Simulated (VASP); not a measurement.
# BaPbF2 (P4/mmm) in VASP: single point with PBE

Aim: the single point of BaPbF2 with PBE.

All numbers are computed with VASP 6.6.1; they aren't measurements. Logs are shortened: lines on timing, memory, paths and dates and some standing lists are left out, and cuts for length are marked.

### 1 The cell of the first run

The structure is tetragonal, space group P4/mmm (No. 123). Conventional cell: a = 3.919 Å, b = 3.919 Å, c = 5.542 Å, α = 90.00°, β = 90.00°, γ = 90.00°. Ba (site symmetry 4/mmm) is surrounded by 6 F at 2.77 Å. Pb (site symmetry 4/mmm) has 6 F at 2.77 Å as nearest neighbours. F (site symmetry 4/mmm) has 4 Ba at 2.77 Å and 2 Pb at 2.77 Å as nearest neighbours. Around F (site symmetry 4/mmm) lie 4 Pb at 2.77 Å and 2 Ba at 2.77 Å.

The cell was built by a generator and needn't be a form met in nature.

### 2 Single point, PBE (species swapped into the AgSbTe2 type (P4/mmm, No. 123))

Contents of INCAR:

```
SYSTEM = BaPbF2
PREC = Accurate ; ENCUT = 520
EDIFF = 1E-6 ; ISMEAR = 0
SIGMA = 0.1 ; LREAL = .False.
LASPH = .True. ; NELM = 100
ALGO = Normal ; ISIF = 2
LWAVE = .False. ; LCHARG = .False.
GGA = PE ; NBANDS = 27
```

Contents of KPOINTS:

```
Automatic mesh
0
Gamma
  4 4 4
  0 0 0
```

Contents of POSCAR:

```
BaPbF2
1.0
    3.9187268300      0.0000000000      0.0000000000
    0.0000000000      3.9187268300      0.0000000000
    0.0000000000      0.0000000000      5.5419224800
Ba Pb F
1 1 2
Direct
    0.5000000000      0.5000000000      0.0000000000
    0.0000000000      0.0000000000      0.5000000000
    0.0000000000      0.0000000000      0.0000000000
    0.5000000000      0.5000000000      0.5000000000
```

Potentials or basis: VASP PAW PBE potentials, release 64 (Ba_sv, Pb_d, F).

Command:

```console
$ cat potpaw_PBE.64/Ba_sv/POTCAR potpaw_PBE.64/Pb_d/POTCAR potpaw_PBE.64/F/POTCAR > POTCAR
$ mpirun -np 1 vasp_std > vasp.out
```

OUTCAR:

```text
SYSTEM = BaPbF2
   PREC = Accurate
   ENCUT = 520
   EDIFF = 1E-6
   ISMEAR = 0
   LREAL = .False.
   LASPH = .True.
   NELM = 100
   ISIF = 2
   GGA = PE

 ion  position               nearest neighbor table
   1  0.500  0.500  0.000-   3 2.77   3 2.77   3 2.77   3 2.77   4 2.77   4 2.77   2 3.92   2 3.92
                             2 3.92   2 3.92   2 3.92   2 3.92   2 3.92   2 3.92
   2  0.000  0.000  0.500-   4 2.77   4 2.77   4 2.77   4 2.77   3 2.77   3 2.77   1 3.92   1 3.92
                             1 3.92   1 3.92   1 3.92   1 3.92   1 3.92   1 3.92
   3  0.000  0.000  0.000-   1 2.77   1 2.77   1 2.77   1 2.77   2 2.77   2 2.77
   4  0.500  0.500  0.500-   2 2.77   2 2.77   2 2.77   2 2.77   1 2.77   1 2.77

  LATTYP: Found a simple tetragonal cell.
 ALAT       =     3.9187268300
 C/A-ratio  =     1.4142150551

  Lattice vectors:

 A1 = (   3.9187268300,   0.0000000000,   0.0000000000)
 A2 = (   0.0000000000,   3.9187268300,   0.0000000000)
 A3 = (   0.0000000000,   0.0000000000,   5.5419224800)

Analysis of symmetry for initial positions (statically):
=====================================================================
 Subroutine PRICEL returns:
 Original cell was already a primitive cell.

 Routine SETGRP: Setting up the symmetry group for a
 simple tetragonal supercell.

 Subroutine GETGRP returns: Found 16 space group operations
 (whereof 16 operations were pure point group operations)
 out of a pool of 16 trial point group operations.

The static configuration has the point symmetry D_4h.

Analysis of symmetry for dynamics (positions and initial velocities):
=====================================================================
 Subroutine PRICEL returns:
 Original cell was already a primitive cell.

 Routine SETGRP: Setting up the symmetry group for a
 simple tetragonal supercell.

 Subroutine GETGRP returns: Found 16 space group operations
 (whereof 16 operations were pure point group operations)
 out of a pool of 16 trial point group operations.

The dynamic configuration has the point symmetry D_4h.

 Subroutine INISYM returns: Found 16 space group operations
 (whereof 16 operations are pure point group operations),
 and found     1 'primitive' translations

----------------------------------------------------------------------------------------

                                     Primitive cell

  volume of cell :      85.1041

  direct lattice vectors                    reciprocal lattice vectors
     3.918726830  0.000000000  0.000000000     0.255184922  0.000000000  0.000000000
     0.000000000  3.918726830  0.000000000     0.000000000  0.255184922  0.000000000
     0.000000000  0.000000000  5.541922480     0.000000000  0.000000000  0.180442798

  length of vectors
     3.918726830  3.918726830  5.541922480     0.255184922  0.255184922  0.180442798

  position of ions in fractional coordinates (direct lattice)
     0.500000000  0.500000000  0.000000000
     0.000000000  0.000000000  0.500000000
     0.000000000  0.000000000  0.000000000
     0.500000000  0.500000000  0.500000000

  ion indices of the primitive-cell ions
   primitive index   ion index
                 1           1
                 2           2
                 3           3
                 4           4

----------------------------------------------------------------------------------------

 KPOINTS: Automatic mesh

Automatic generation of k-mesh.
 Grid dimensions read from file:
 generate k-points for:    4    4    4

 Generating k-lattice:

  Cartesian coordinates                     Fractional coordinates (reciprocal lattice)
     0.063796230  0.000000000  0.000000000     0.250000000  0.000000000  0.000000000
     0.000000000  0.063796230  0.000000000     0.000000000  0.250000000  0.000000000
     0.000000000  0.000000000  0.045110700     0.000000000  0.000000000  0.250000000

  Length of vectors
     0.063796230  0.063796230  0.045110700

  Shift w.r.t. Gamma in fractional coordinates (k-lattice)
     0.000000000  0.000000000  0.000000000

 Subroutine IBZKPT returns following result:
 ===========================================

 Found     18 irreducible k-points:

 Following reciprocal coordinates:
            Coordinates               Weight
  0.000000  0.000000  0.000000      1.000000
  0.250000  0.000000  0.000000      4.000000
  0.500000  0.000000  0.000000      2.000000
  0.250000  0.250000  0.000000      4.000000
  0.500000  0.250000  0.000000      4.000000
  0.500000  0.500000  0.000000      1.000000
[... 10 lines left out ...]
  0.500000  0.250000  0.500000      4.000000
  0.500000  0.500000  0.500000      1.000000
   k-points           NKPTS =     18   k-points in BZ     NKDIM =     18   number of bands    NBANDS=     27
   number of dos      NEDOS =    301   number of ions     NIONS =      4
   total plane-waves  NPLWV =  37800
   dimension x,y,z NGX =    30 NGY =   30 NGZ =   42
   dimension x,y,z NGXF=    60 NGYF=   60 NGZF=   84
   ions per type =               1   1   2
   NGX,Y,Z   is equivalent  to a cutoff of  12.73, 12.73, 12.60 a.u.
   NGXF,Y,Z  is equivalent  to a cutoff of  25.45, 25.45, 25.20 a.u.
 SYSTEM =  BaPbF2
   PREC   = accura    normal or accurate (medium, high low for compatibility)
   ISTART =      0    job   : 0-new  1-cont  2-samecut
   ICHARG =      2    charge: 1-file 2-atom 10-const
   ISPIN  =      1    spin polarized calculation?
   LNONCOLLINEAR =      F non collinear calculations
   LSORBIT =      F    spin-orbit coupling
   LASPH  =      T    aspherical Exc in radial PAW
   ENCUT  =  520.0 eV  38.22 Ry    6.18 a.u.   7.29  7.29 10.30*2*pi/ulx,y,z
   NELM   =    100;   NELMIN=  2; NELMDL= -5     # of ELM steps
   EDIFF  = 0.1E-05   stopping-criterion for ELM
   LREAL  =      F    real-space projection
   EDIFFG = 0.1E-04   stopping-criterion for IOM
   NSW    =      0    number of steps for IOM
   IBRION =     -1    ionic relax: 0-MD 1-quasi-New 2-CG
   NFREE  =      0    steps in history (QN), initial steepest desc. (CG)
   ISIF   =      2    stress and relaxation
   ISYM   =      2    0-nonsym 1-usesym 2-fastsym
   POTIM  = 0.5000    time-step for ionic-motion
   TEBEG  =    0.0;   TEEND  =   0.0 temperature during run
   PSTRESS=    0.0 pullay stress
   NELECT =      38.0000    total number of electrons
   NUPDOWN=      -1.0000    fix difference up-down
   EMIN   =  10.00;   EMAX   =-10.00  energy-range for DOS
   EFERMI =   0.00;   METHOD = LEGACY
   ISMEAR =     0;   SIGMA  =   0.10  broadening in eV -4-tet -1-fermi 0-gaus
   EFERMI_NEDOS =   21; number of points for ismear=-14 and -15
   IALGO  =     38    algorithm
   IMIX   =      4    mixing-type and parameters
     AMIX     =   0.40;   BMIX     =  1.00
     AMIX_MAG =   1.60;   BMIX_MAG =  1.00
  volume/ion in A,a.u.               =      21.28       143.58
  Fermi-wavevector in a.u.,A,eV,Ry     =   1.251274  2.364566 21.302473  1.565688
  Thomas-Fermi vector in A             =   2.385230
   LORBIT       =      0    0 simple, 1 ext, 2 COOP (PROOUT), +10 PAW based schemes
   GGA     = PE    functional components
   LHFCALC =     F    Hartree Fock is set to
   AEXX    =    0.0000 exact exchange contribution
   IVDW    =     0    specifies the selected vdW correction
   LEPSILON=     F    determine dielectric tensor
   LRPA    =     F    only Hartree local field effects (RPA)
 non-spin polarized calculation
 Gauss-broadening in eV      SIGMA  =   0.10
  energy-cutoff  :      520.00
  volume of cell :       85.10
 maximum number of plane-waves:      2324
 NGX is ok and might be reduce to    30
   NGX = 15   NGY = 15   NGZ = 21

 number of electron      37.9999980 magnetization

 Free energy of the ion-electron system (eV)
  ---------------------------------------------------
  ext. energy  EPLUGINS =         0.00000000
  ---------------------------------------------------
  free energy    TOTEN  =       -16.98794440 eV

  energy without entropy =      -16.96588102  energy(sigma->0) =      -16.97691271

 E-fermi :   5.5151     XC(G=0):  -9.7296

 val. band max:        5.4999064902   @ k =   0.0000   0.0000   0.2500
 cond. band min:       5.5239164447   @ k =   0.2500   0.0000   0.0000
 fundamental gap:      0.0240099545
 Fermi energy:         5.5151148945

 k-point     1 :       0.0000    0.0000    0.0000
  band No.  band energies     occupation
      1     -23.4374      2.00000
      2     -19.3993      2.00000
      3     -18.7157      2.00000
      4     -12.2746      2.00000
      5     -12.1865      2.00000
      6     -12.1865      2.00000
[... 19 lines left out ...]
     26       9.7363      0.00000
     27      10.2711      0.00000

 k-point     2 :       0.2500    0.0000    0.0000
  band No.  band energies     occupation
      1     -23.3707      2.00000
      2     -19.4790      2.00000
      3     -18.6966      2.00000
      4     -12.2469      2.00000
      5     -12.2079      2.00000
      6     -12.1906      2.00000
[... 19 lines left out ...]
     26      10.6943      0.00000
     27      11.0190      0.00000

 k-point     3 :       0.5000    0.0000    0.0000
  band No.  band energies     occupation
      1     -23.3007      2.00000
      2     -19.5624      2.00000
      3     -18.6768      2.00000
      4     -12.2317      2.00000
      5     -12.2288      2.00000
      6     -12.2140      2.00000
[... 19 lines left out ...]
     26      11.0478      0.00000
     27      11.5885      0.00000

 k-point     4 :       0.2500    0.2500    0.0000
  band No.  band energies     occupation
      1     -23.3187      2.00000
      2     -19.5066      2.00000
      3     -18.6885      2.00000
      4     -12.2085      2.00000
      5     -12.2063      2.00000
      6     -12.2006      2.00000
[... 19 lines left out ...]
     26      10.4232      0.00000
     27      11.8894      0.00000
[... 336 lines left out ...]
      4     -12.2081      2.00000
      5     -12.2069      2.00000
      6     -12.2023      2.00000
[... 19 lines left out ...]
     26      10.4806      0.00000
     27      11.8446      0.00000

 k-point    17 :       0.5000    0.2500    0.5000
  band No.  band energies     occupation
      1     -23.2524      2.00000
      2     -19.5267      2.00000
      3     -18.7325      2.00000
      4     -12.2212      2.00000
      5     -12.2045      2.00000
      6     -12.1926      2.00000
[... 19 lines left out ...]
     26      10.9636      0.00000
     27      12.4750      0.00000

 k-point    18 :       0.5000    0.5000    0.5000
  band No.  band energies     occupation
      1     -23.2161      2.00000
      2     -19.5009      2.00000
      3     -18.7360      2.00000
      4     -12.2243      2.00000
      5     -12.2243      2.00000
      6     -12.1564      2.00000
[... 19 lines left out ...]
     26      10.6117      0.00000
     27      11.4313      0.00000

------------------------ aborting loop because EDIFF is reached ----------------------------------------

  FORCE on cell =-STRESS in cart. coord.  units (eV):
  Direction    XX          YY          ZZ          XY          YZ          ZX
  --------------------------------------------------------------------------------------
  -------------------------------------------------------------------------------------
  Total        2.3984641      2.3984641      3.9419790      0.0000000      0.0000000     -0.0000000
  in kB       45.1537026     45.1537026     74.2120560      0.0000000      0.0000000     -0.0000000
  external PRESSURE =      54.8398204 kB  Pullay stress =       0.0000000 kB

 VOLUME and BASIS-vectors are now :
 -----------------------------------------------------------------------------
  energy-cutoff  :      520.00
  volume of cell :       85.10
      direct lattice vectors                 reciprocal lattice vectors
     3.918726830  0.000000000  0.000000000     0.255184922  0.000000000  0.000000000
     0.000000000  3.918726830  0.000000000     0.000000000  0.255184922  0.000000000
     0.000000000  0.000000000  5.541922480     0.000000000  0.000000000  0.180442798

 POSITION                                       TOTAL-FORCE (eV/Angst)
 -----------------------------------------------------------------------------------
      1.95936      1.95936      0.00000         0.000000      0.000000      0.000000
      0.00000      0.00000      2.77096         0.000000      0.000000      0.000000
      0.00000      0.00000      0.00000         0.000000      0.000000      0.000000
      1.95936      1.95936      2.77096         0.000000      0.000000      0.000000
 -----------------------------------------------------------------------------------
    total drift:                                0.000000      0.000000      0.000000

  FREE ENERGIE OF THE ION-ELECTRON SYSTEM (eV)
  ---------------------------------------------------
  free  energy   TOTEN  =       -16.9879444023 eV

  energy  without entropy=      -16.9658810216  energy(sigma->0) =      -16.97691271
```

Wall time 60 s (1 thread of Intel Xeon Platinum 8375C at 2.90GHz (Ice Lake), shared host); peak memory 0.2 GiB.

Results:

* Free energy: -16.9879 eV
* Pressure: 5.5 GPa
* Band gap on the k mesh: none (metal or under the smearing width)

Stress tensor (GPa, compression positive):
```
4.52 0.00 0.00
0.00 4.52 0.00
0.00 0.00 7.42
```

Caveat: the k mesh is coarse (spacing up to 0.40 Å⁻¹), so the values aren't converged. The run has no spin-orbit coupling, so splittings on Ba, Pb are missing.
